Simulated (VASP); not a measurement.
Calculation: r2SCAN meta-GGA with spin-orbit coupling, VASP's PBE PAW potentials (set 64) (plane waves; VASP 6.6.1).

The input files of a VASP run:

KPOINTS:
```
Automatic mesh
0
Gamma
16 16 16
0 0 0
```

### POSCAR
```
Cr
1
   -1.4134447602     1.4134447602     1.4134447602
    1.4134447602    -1.4134447602     1.4134447602
    1.4134447602     1.4134447602    -1.4134447602
Cr
1
Direct
  0.0000000000   0.0000000000   0.0000000000
```

### INCAR
```
SYSTEM=Cr
PREC=Accurate; ENCUT=400; LREAL=.False.
LASPH=.True.
EDIFF=1E-6; NELM=100; ALGO=Normal
LMAXMIX=4; LMIXTAU=.True.
ISMEAR=0; SIGMA=0.05
METAGGA=R2SCAN; GGA_COMPAT=.False.
MAGMOM=3*0; LSORBIT=.True.
LWAVE=.False.; LCHARG=.False.
```

File KPOINTS_OPT:
```
k-points along high-symmetry lines
8
Line-mode
Reciprocal
  0.000000   0.000000   0.000000 ! GAMMA
  0.500000  -0.500000   0.500000 ! H

  0.500000  -0.500000   0.500000 ! H
  0.000000   0.000000   0.500000 ! N

  0.000000   0.000000   0.500000 ! N
  0.000000   0.000000   0.000000 ! GAMMA

  0.000000   0.000000   0.000000 ! GAMMA
  0.250000   0.250000   0.250000 ! P

  0.250000   0.250000   0.250000 ! P
  0.500000  -0.500000   0.500000 ! H

  0.250000   0.250000   0.250000 ! P
  0.000000   0.000000   0.500000 ! N
```

POTCAR, in this order: Cr_pv (PBE.64 set). Program: vasp_ncl.

**Question.** Predict the energy per atom (σ→0), band gap (over mesh and band path).

**Answer.** 
| Item | Result |
|---|---|
| energy per atom (σ→0) | -14.824 eV/atom |
| band gap (over mesh and band path) | none (metal, semimetal or under 0.01 eV) |

### OSZICAR
```
...
DAV:  12    -0.148243059620E+02    0.22211E-03   -0.16077E-04  5860   0.214E-01    0.951E-02
DAV:  13    -0.148243650469E+02   -0.59085E-04   -0.73673E-04  5808   0.393E-01    0.683E-03
DAV:  14    -0.148243845285E+02   -0.19482E-04   -0.14984E-05  5824   0.565E-02    0.260E-03
DAV:  15    -0.148243806059E+02    0.39226E-05   -0.10887E-06  4920   0.150E-02    0.325E-03
DAV:  16    -0.148243816738E+02   -0.10679E-05   -0.42048E-07  2976   0.976E-03    0.280E-04
DAV:  17    -0.148243813649E+02    0.30889E-06   -0.39165E-08  2940   0.301E-03
   1 F= -.14824381E+02 E0= -.14824077E+02  d E =-.608496E-03  mag=    -0.0000     0.0000    -0.0000
       N       E                     dE             ncg
```

The structure was generated: Cr was put into the bcc type (Im-3m), which is its known phase. The run is non-magnetic (zero starting moments), and its one-atom cell can't hold the antiferromagnetic order of real chromium, so the energy is that of the non-magnetic state. It was relaxed first, which changed the volume by -5 %.
